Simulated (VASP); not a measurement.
# LaSb (P-6m2) in VASP: notebook, part 2 of 2

VASP 6.6.1.

## 4. Single point, PBEsol

This run uses another cell than the first one, of 35.69 Å³/atom, 1.040 times its volume.

INCAR

```
SYSTEM = LaSb
  ALGO = Normal
  EDIFF = 1E-6
  ENCUT = 520
  GGA = PS
  ISIF = 2
  ISMEAR = 0
  LASPH = .True.
  LCHARG = .False.
  LREAL = .False.
  LWAVE = .False.
  NBANDS = 15
  NELM = 100
  PREC = Accurate
  SIGMA = 0.05
```

KPOINTS

```
k-points
0
Gamma
  8 8 8
  0 0 0
```

POSCAR

```
LaSb
1.0
    4.4866945683      0.0000000000      0.0000000000
   -2.2433472842      3.8855914752      0.0000000000
    0.0000000000      0.0000000000      4.0941879300
La Sb
1 1
Direct
    0.0000000000      0.0000000000      0.0000000000
    0.6666666667      0.3333333333      0.5000000000
```

Potentials or basis: VASP PAW PBE potentials, release 64 (La, Sb).

Run with:

```
$ cat potpaw_PBE.64/La/POTCAR potpaw_PBE.64/Sb/POTCAR > POTCAR
$ mpirun -np 1 vasp_std > vasp.out
```

OUTCAR:

```text
SYSTEM = LaSb
   EDIFF = 1E-6
   ENCUT = 520
   GGA = PS
   ISIF = 2
   ISMEAR = 0
   LASPH = .True.
   LREAL = .False.
   NELM = 100
   PREC = Accurate

 ion  position               nearest neighbor table
   1  0.000  0.000  0.000-   2 3.30   2 3.30   2 3.30   2 3.30   2 3.30   2 3.30
   2  0.667  0.333  0.500-   1 3.30   1 3.30   1 3.30   1 3.30   1 3.30   1 3.30

  LATTYP: Found a hexagonal cell.
 ALAT       =     4.4866945683
 C/A-ratio  =     0.9125176380

  Lattice vectors:
[... 621 lines left out ...]

------------------------ aborting loop because EDIFF is reached ----------------------------------------

  FORCE on cell =-STRESS in cart. coord.  units (eV):
  Direction    XX          YY          ZZ          XY          YZ          ZX
  --------------------------------------------------------------------------------------
  -------------------------------------------------------------------------------------
  Total       -0.8487205     -0.8487205     -0.8388766      0.0000000      0.0000000      0.0000000
  in kB      -19.0512677    -19.0512677    -18.8302996      0.0000000      0.0000000      0.0000000
  external PRESSURE =     -18.9776117 kB  Pullay stress =       0.0000000 kB

 VOLUME and BASIS-vectors are now :
 -----------------------------------------------------------------------------
  energy-cutoff  :      520.00
  volume of cell :       71.38
      direct lattice vectors                 reciprocal lattice vectors
     4.486694568  0.000000000  0.000000000     0.222881229  0.128680538  0.000000000
    -2.243347284  3.885591475  0.000000000     0.000000000  0.257361075  0.000000000
     0.000000000  0.000000000  4.094187930     0.000000000  0.000000000  0.244248681

 POSITION                                       TOTAL-FORCE (eV/Angst)
 -----------------------------------------------------------------------------------
      0.00000      0.00000      0.00000        -0.000000     -0.000000      0.000000
      2.24335      1.29520      2.04709         0.000000      0.000000      0.000000
 -----------------------------------------------------------------------------------
    total drift:                               -0.000000      0.000000     -0.000000

  FREE ENERGIE OF THE ION-ELECTRON SYSTEM (eV)
  ---------------------------------------------------
  free  energy   TOTEN  =       -11.9360597377 eV

  energy  without entropy=      -11.9355582140  energy(sigma->0) =      -11.93580898
```

OSZICAR:

```text
N       E                     dE             d eps       ncg     rms          rms(c)
DAV:   1     0.129924813426E+03    0.12992E+03   -0.55174E+03  1508   0.123E+03
DAV:   2     0.114839014947E+01   -0.12878E+03   -0.11879E+03  2004   0.185E+02
DAV:   3    -0.113875517010E+02   -0.12536E+02   -0.12251E+02  1960   0.979E+01
DAV:   4    -0.121439228173E+02   -0.75637E+00   -0.75199E+00  2921   0.175E+01
DAV:   5    -0.121629538551E+02   -0.19031E-01   -0.19022E-01  1899   0.284E+00    0.332E+00
DAV:   6    -0.119818576903E+02    0.18110E+00   -0.27839E-01  2448   0.250E+00    0.210E+00
DAV:   7    -0.119334893580E+02    0.48368E-01   -0.13387E-01  2372   0.200E+00    0.631E-01
DAV:   8    -0.119349994948E+02   -0.15101E-02   -0.19660E-02  2687   0.125E+00    0.161E-01
DAV:   9    -0.119358536698E+02   -0.85417E-03   -0.33009E-03  2508   0.507E-01    0.968E-02
DAV:  10    -0.119358975478E+02   -0.43878E-04   -0.31406E-04  2753   0.958E-02    0.511E-02
DAV:  11    -0.119360299500E+02   -0.13240E-03   -0.52962E-04  2019   0.153E-01    0.214E-02
DAV:  12    -0.119360494963E+02   -0.19546E-04   -0.12370E-04  2740   0.813E-02    0.144E-02
DAV:  13    -0.119360577757E+02   -0.82794E-05   -0.38381E-05  2050   0.425E-02    0.538E-03
DAV:  14    -0.119360591705E+02   -0.13948E-05   -0.11776E-05  2691   0.203E-02    0.505E-03
DAV:  15    -0.119360597377E+02   -0.56716E-06   -0.55841E-06  1794   0.163E-02
   1 F= -.11936060E+02 E0= -.11935809E+02  d E =-.501524E-03
```

Run time: 45 s. Hardware: 1 thread of Intel Xeon Platinum 8375C at 2.90GHz (Ice Lake), shared host; peak memory 0.24 GiB.

Results:

| Quantity | Value |
| --- | --- |
| Free energy | -11.9361 eV |
| Pressure | -1.9 GPa |
| Band gap on the k mesh | none (metal or under the smearing width) |

Caveat: the PAW data sets were made with another functional, which shifts forces and pressure a little.

## 5. Relaxation of shape and atoms at fixed volume, PBEsol

This run uses another cell than the first one, of 35.69 Å³/atom, 1.040 times its volume.

INCAR

```
ALGO = Normal
EDIFF = 1E-7
EDIFFG = -0.01
ENCUT = 600
GGA = PS
IBRION = 2
ISIF = 4
ISMEAR = 0
LASPH = T
LCHARG = F
LREAL = F
LWAVE = F
NELM = 100
NSW = 60
PREC = Accurate
SIGMA = 0.05
```

KPOINTS

```
k-points
0
Gamma
  8 8 8
```

POSCAR

```
LaSb
1.0
    4.4782298926      0.0000000000      0.0000000000
   -2.2391149463      3.8782608510      0.0000000000
    0.0000000000      0.0000000000      4.1096800896
La Sb
1 1
Direct
    0.0000000000      0.0000000000      0.0000000000
    0.6666666667      0.3333333333      0.5000000000
```

Potentials or basis: VASP PAW PBE potentials, release 64 (La, Sb).

Run with:

```
$ cat potpaw_PBE.64/La/POTCAR potpaw_PBE.64/Sb/POTCAR > POTCAR
$ mpirun -np 1 vasp_std > vasp.out
```

OUTCAR:

```text
EDIFF = 1E-7
   EDIFFG = -0.01
   ENCUT = 600
   GGA = PS
   IBRION = 2
   ISIF = 4
   ISMEAR = 0
   LASPH = T
   LREAL = F
   NELM = 100
   NSW = 60
   PREC = Accurate

 ion  position               nearest neighbor table
   1  0.000  0.000  0.000-   2 3.30   2 3.30   2 3.30   2 3.30   2 3.30   2 3.30
   2  0.667  0.333  0.500-   1 3.30   1 3.30   1 3.30   1 3.30   1 3.30   1 3.30

  LATTYP: Found a hexagonal cell.
 ALAT       =     4.4782298926
 C/A-ratio  =     0.9177019019

  Lattice vectors:

 A1 = (   4.4782298926,   0.0000000000,   0.0000000000)
 A2 = (  -2.2391149463,   3.8782608510,   0.0000000000)
 A3 = (   0.0000000000,   0.0000000000,   4.1096800896)

Analysis of symmetry for initial positions (statically):
=====================================================================
 Subroutine PRICEL returns:
 Original cell was already a primitive cell.

 Routine SETGRP: Setting up the symmetry group for a
 hexagonal supercell.

 Subroutine GETGRP returns: Found 12 space group operations
 (whereof 12 operations were pure point group operations)
 out of a pool of 24 trial point group operations.

The static configuration has the point symmetry D_3h.

Analysis of symmetry for dynamics (positions and initial velocities):
=====================================================================
 Subroutine PRICEL returns:
 Original cell was already a primitive cell.

 Routine SETGRP: Setting up the symmetry group for a
 hexagonal supercell.

 Subroutine GETGRP returns: Found 12 space group operations
[... 225 lines left out ...]

 number of electron      15.9999999 magnetization

 Free energy of the ion-electron system (eV)
  ---------------------------------------------------
  ext. energy  EPLUGINS =         0.00000000
  ---------------------------------------------------
  free energy    TOTEN  =       -11.93626125 eV

  energy without entropy =      -11.93576507  energy(sigma->0) =      -11.93601316

 E-fermi :   6.3789     XC(G=0):  -9.2957

 val. band max:        6.3217442027   @ k =   0.5000   0.0000   0.0000
 cond. band min:       6.3822485198   @ k =   0.1250   0.1250   0.0000
 fundamental gap:      0.0605043171
 Fermi energy:         6.3789086723

 k-point     1 :       0.0000    0.0000    0.0000
  band No.  band energies     occupation
      1     -26.4174      2.00000
      2     -10.0582      2.00000
      3     -10.0582      2.00000
      4      -9.9077      2.00000
      5      -2.6304      2.00000
      6       5.4483      2.00000
      7       5.4483      2.00000
      8       6.1337      2.00000
      9       6.8923      0.00000
     10       7.8236      0.00000
     11       8.2433      0.00000
     12       8.2433      0.00000
[... 331 lines left out ...]
 k-point    24 :       0.3750    0.0000    0.2500
  band No.  band energies     occupation
      1     -26.3918      2.00000
      2     -10.2684      2.00000
      3     -10.0852      2.00000
      4     -10.0734      2.00000
      5      -1.7032      2.00000
      6       3.8518      2.00000
      7       5.0252      2.00000
      8       5.4809      2.00000
      9       7.1905      0.00000
     10       8.0801      0.00000
     11       8.2040      0.00000
     12       8.3855      0.00000

 [... further k-points ...]
[... 5 lines left out ...]
  --------------------------------------------------------------------------------------
  -------------------------------------------------------------------------------------
  Total       -0.8438540     -0.8438540     -0.8472197      0.0000000      0.0000000      0.0000000
  in kB      -18.9420287    -18.9420287    -19.0175792      0.0000000      0.0000000      0.0000000
  external PRESSURE =     -18.9672122 kB  Pullay stress =       0.0000000 kB
[... 17 lines left out ...]
  FREE ENERGIE OF THE ION-ELECTRON SYSTEM (eV)
  ---------------------------------------------------
  free  energy   TOTEN  =       -11.9362612515 eV

  energy  without entropy=      -11.9357650737  energy(sigma->0) =      -11.93601316

 reached required accuracy - stopping structural energy minimisation
```

CONTCAR:

```text
LaSb
   1.00000000000000
     4.4860053523622740    0.0000000000000000    0.0000000000000000
    -2.2430026761811370    3.8849945966790846   -0.0000000000000000
     0.0000000000000000    0.0000000000000000    4.0954460632725924
  La              Sb
     1     1
Direct
     0.0000000000000000    0.0000000000000000    1.0000000000000000
     0.6666666667000030    0.3333333332999970    0.5000000000000000

  0.00000000E+00  0.00000000E+00  0.00000000E+00
  0.00000000E+00  0.00000000E+00  0.00000000E+00
```

Wall time 86 s (1 thread of Intel Xeon Platinum 8375C at 2.90GHz (Ice Lake), shared host); peak memory 0.26 GiB.

What came out:

```yaml
Free_energy: -11.9363 eV
Energy_gained_by_relaxing: 0.1 meV/atom
Ionic_steps: 3
Pressure_after_relaxing: -1.9 GPa
Band_gap_on_the_k_mesh: none (metal or under the smearing width)
```

Step by step:
```
step  energy change (eV)  largest force (eV/Å)  pressure (GPa)  volume (Å³)
   1              0.0000                0.0000           -1.94        71.38
   2             -0.0002                0.0000           -1.91        71.38
   3             -0.0003                0.0000           -1.90        71.38
```

Final structure:
```xyz
2
Lattice="4.4860 0.0000 0.0000 -2.2430 3.8850 0.0000 0.0000 0.0000 4.0954" Properties=species:S:1:pos:R:3 pbc="T T T"
La    0.0000    0.0000    4.0954
Sb    2.2430    1.2950    2.0477
```

Levels at points of the mesh, in eV from the Fermi level:
| k point | band 5 | band 6 | band 7 | band 8 | band 9 | band 10 | band 11 | band 12 |
| --- | --- | --- | --- | --- | --- | --- | --- | --- |
| (0.00, 0.00, 0.00) | -9.01 | -0.93 | -0.93 | -0.25 | 0.51 | 1.44 | 1.86 | 1.86 |
| (0.50, 0.00, 0.00) | -8.07 | -2.96 | -0.56 | -0.26 | -0.06 | 1.78 | 1.87 | 2.00 |
| (0.00, 0.00, 0.50) | -7.73 | -3.52 | -0.49 | -0.49 | 1.38 | 1.38 | 1.70 | 1.84 |
| (0.50, 0.00, 0.50) | -8.00 | -2.46 | -1.77 | -1.47 | 1.21 | 1.85 | 1.87 | 2.05 |

Caveat: the PAW data sets were made with another functional, which shifts forces and pressure a little.

## 6. Overview

| task | cell | cutoff (eV) | gap on the mesh (eV) | pressure (GPa) |
| --- | --- | --- | --- | --- |
| single point | P-6m2, 34.32 Å³/atom | 520 | none | 0.0 |
| relaxation of cell and atoms | relaxed | 600 | none | 0.0 |
| single point | P-6m2, 35.69 Å³/atom | 520 | none | -1.9 |
| relaxation of shape and atoms at fixed volume | relaxed at fixed volume | 600 | none | -1.9 |

Alike in all rows: level PBEsol; potentials or basis VASP PAW PBE potentials, release 64 (La, Sb); no spin polarisation; k mesh 8 × 8 × 8; smearing gaussian 0.05 eV.

Caveats: the PAW data sets were made with another functional, which shifts forces and pressure a little.

Absolute energies hang on the potentials; compare differences alone.
